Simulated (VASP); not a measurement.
VASP runs on Tb (hcp) share one base input (PBE GGA, plane waves, VASP's PBE PAW potentials (set 64)) and change the settings named in each case.

INCAR:
```
ALGO=Normal
EDIFF=1E-6
ENCUT=400
GGA=PE
ISIF=2
ISMEAR=1
LASPH=.TRUE.
LCHARG=.FALSE.
LMAXMIX=6
LREAL=.FALSE.
LWAVE=.FALSE.
NELM=100
PREC=Accurate
SIGMA=0.1
SYSTEM=Tb
```

KPOINTS:
```
Automatic
0
gamma
 11 11 6
```

**POSCAR**
```
Tb
1
    1.8000000000    -3.1176910000     0.0000000000
    1.8000000000     3.1176910000     0.0000000000
    0.0000000000     0.0000000000     5.6900000000
Tb
2
Direct
  0.3333330000   0.6666670000   0.2500000000
  0.6666670000   0.3333330000   0.7500000000
```

POTCAR, in this order: Tb_3 (PBE.64 set). Program: vasp_std.

```tsv
change	E(σ→0) (eV/atom)	pressure (GPa)	−TS (eV)	irreducible k-points
base run	-4.5580	0.56	0.0006	64
KGAMMA = .TRUE., KSPACING = 0.2, KPOINTS file removed	-4.5580	0.56	0.0006	64
KGAMMA = .TRUE., KSPACING = 0.8, KPOINTS file removed	-4.5267	-0.50	-0.0146	6
KGAMMA = .TRUE., KSPACING = 0.35, KPOINTS file removed	-4.5555	0.72	-0.0020	21
KGAMMA = .TRUE., KSPACING = 0.5, KPOINTS file removed	-4.5313	0.64	-0.0056	10
KGAMMA = .FALSE., KSPACING = 0.16, KPOINTS file removed	-4.5538	0.50	-0.0015	84
```
 The 4f electrons are frozen in the core of the lanthanide potential, so the 4f levels and their magnetism are missing. The runs are not spin-polarised, though Tb metal is magnetic at low temperature.

Left out are runs that ran out of time, are held back, or changed the cell or the kind of run, fixed moments of cells without a moment, rows past the twelfth, gaps on odd meshes, pressures of charged cells and columns that move by less than the noise.

The crystal is elemental Tb, a metal, in the hcp structure. The cell was not relaxed at this level.
